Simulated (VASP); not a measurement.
Level of theory: PBEsol GGA, VASP's PBE PAW potentials (set 64) (plane waves; VASP).

VASP input:

File KPOINTS:
```
K-points
0
G
  7 7 5
```

**INCAR**
```
SYSTEM = SrMgF4
LMAXMIX = 4   # l cut-off of mixed one-centre charges
SIGMA = 0.01   # width (eV)
LREAL = .FALSE.   # projection in real space or not
DIPOL = 0.123 0.137 0.151
PREC = Accurate
ENCUT = 520   # plane-wave cut-off (eV)
ALGO = Normal   # blocked Davidson
ISIF = 2
LCALCPOL = .TRUE.
LASPH = .TRUE.   # aspherical one-centre terms
LCHARG = .FALSE.
EDIFF = 1E-7
NELM = 100
ISMEAR = 0
GGA = PS
LWAVE = .FALSE.
```

File POSCAR:
```
SrMgF4
1
    1.9660229096    -7.2172827986     0.0000000000
    1.9660229096     7.2172827986     0.0000000000
    0.0000000000     0.0000000000     5.6010327944
Sr Mg F
2 2 8
Direct
  0.3410726595   0.6589273405   0.0435256877
  0.6589273405   0.3410726595   0.5435256877
  0.9157181412   0.0842818588   0.5710674398
  0.0842818588   0.9157181412   0.0710674398
  0.8281522187   0.1718477813   0.3085395079
  0.1718477813   0.8281522187   0.8085395079
  0.0349814617   0.9650185383   0.4901724182
  0.9650185383   0.0349814617   0.9901724182
  0.8080380393   0.1919619607   0.7868336441
  0.1919619607   0.8080380393   0.2868336441
  0.4147642979   0.5852357021   0.5828513021
  0.5852357021   0.4147642979   0.0828513021
```

POTCAR, in this order: Sr_sv Mg F (PBE.64 set). Program: vasp_std.

The run wrote:

### OSZICAR
```
       N       E                     dE             d eps       ncg     rms          rms(c)
DAV:   1     0.578371167800E+03    0.57837E+03   -0.44422E+04  4608   0.160E+03
DAV:   2    -0.346792957455E+02   -0.61305E+03   -0.60006E+03  5792   0.377E+02
DAV:   3    -0.707804353983E+02   -0.36101E+02   -0.35981E+02  6088   0.916E+01
DAV:   4    -0.716955490004E+02   -0.91511E+00   -0.91396E+00  6800   0.122E+01
DAV:   5    -0.717220300816E+02   -0.26481E-01   -0.26480E-01  5680   0.160E+00    0.231E+01
DAV:   6    -0.668700066976E+02    0.48520E+01   -0.23083E+01  5352   0.218E+01    0.177E+01
DAV:   7    -0.668424315968E+02    0.27575E-01   -0.77582E-01  6320   0.423E+00    0.946E+00
DAV:   8    -0.668563490168E+02   -0.13917E-01   -0.13765E-01  5368   0.279E+00    0.741E-01
DAV:   9    -0.668623793701E+02   -0.60304E-02   -0.24193E-02  5856   0.961E-01    0.319E-01
DAV:  10    -0.668659216616E+02   -0.35423E-02   -0.41725E-03  5376   0.377E-01    0.144E-01
DAV:  11    -0.668664437689E+02   -0.52211E-03   -0.53175E-04  6032   0.178E-01    0.503E-02
DAV:  12    -0.668665198502E+02   -0.76081E-04   -0.40994E-04  5496   0.155E-01    0.240E-02
DAV:  13    -0.668665235474E+02   -0.36972E-05   -0.90184E-05  5576   0.756E-02    0.151E-02
DAV:  14    -0.668665248005E+02   -0.12532E-05   -0.17628E-05  5392   0.288E-02    0.569E-03
DAV:  15    -0.668665251740E+02   -0.37347E-06   -0.91829E-06  5576   0.228E-02    0.573E-03
DAV:  16    -0.668665245632E+02    0.61080E-06   -0.17506E-06  5392   0.104E-02    0.208E-03
DAV:  17    -0.668665245926E+02   -0.29463E-07   -0.36949E-07  4944   0.369E-03
   1 F= -.66866525E+02 E0= -.66866525E+02  d E =-.106467E-20
```

File OUTCAR:
```
------------------------ aborting loop because EDIFF is reached ----------------------------------------
  FORCE on cell =-STRESS in cart. coord.  units (eV):
  Direction    XX          YY          ZZ          XY          YZ          ZX
  --------------------------------------------------------------------------------------
  Total       -0.0844996      5.2733278     -0.4746094      0.0000000      0.0000000      0.0000000
  in kB       -0.8517360     53.1538767     -4.7839485      0.0000000      0.0000000      0.0000000
  external PRESSURE =      15.8393974 kB  Pullay stress =       0.0000000 kB
  volume of cell :      158.95
      direct lattice vectors                 reciprocal lattice vectors
     1.966022910 -7.217282799  0.000000000     0.254320536 -0.069278150  0.000000000
     1.966022910  7.217282799  0.000000000     0.254320536  0.069278150  0.000000000
     0.000000000  0.000000000  5.601032794     0.000000000  0.000000000  0.178538501
 POSITION                                       TOTAL-FORCE (eV/Angst)
 -----------------------------------------------------------------------------------
      1.96602      2.29405      0.24379         0.000000      0.124012     -0.062986
      1.96602     -2.29405      3.04431         0.000000     -0.124012     -0.062986
      1.96602     -6.00071      3.19857         0.000000      1.465816      0.723492
      1.96602      6.00071      0.39805         0.000000     -1.465816      0.723492
      1.96602     -4.73673      1.72814         0.000000      0.115269      0.010257
      1.96602      4.73673      4.52866         0.000000     -0.115269      0.010257
      1.96602      6.71234      2.74547         0.000000     -1.633683     -0.858605
      1.96602     -6.71234      5.54599         0.000000      1.633683     -0.858605
      1.96602     -4.44640      4.40708         0.000000      0.311577     -0.067255
      1.96602      4.44640      1.60656         0.000000     -0.311577     -0.067255
      1.96602      1.23034      3.26457         0.000000      0.066411      0.255097
      1.96602     -1.23034      0.46405         0.000000     -0.066411      0.255097
 -----------------------------------------------------------------------------------
    total drift:                                0.000001      0.000000      0.001187
  FREE ENERGIE OF THE ION-ELECTRON SYSTEM (eV)
  ---------------------------------------------------
  free  energy   TOTEN  =       -66.8665245926 eV

  energy  without entropy=      -66.8665245926  energy(sigma->0) =      -66.86652459

            Ionic dipole moment: p[ion]=(   -13.36896    -8.08336    24.82568 ) |e| Angst

 Total electronic dipole moment: p[elc]=(    -0.00000    -0.00000     3.38754 ) |e| Angst
```
(Selected blocks of OUTCAR.)

The structure comes from a computed database's SrMgF4 entry (Cmc2_1); how it stands against other phases isn't given here. The polar structure was relaxed first, and its atoms were then moved halfway towards a centrosymmetric arrangement, as one point on a path for the polarization. So this isn't an equilibrium structure, and large forces remain.
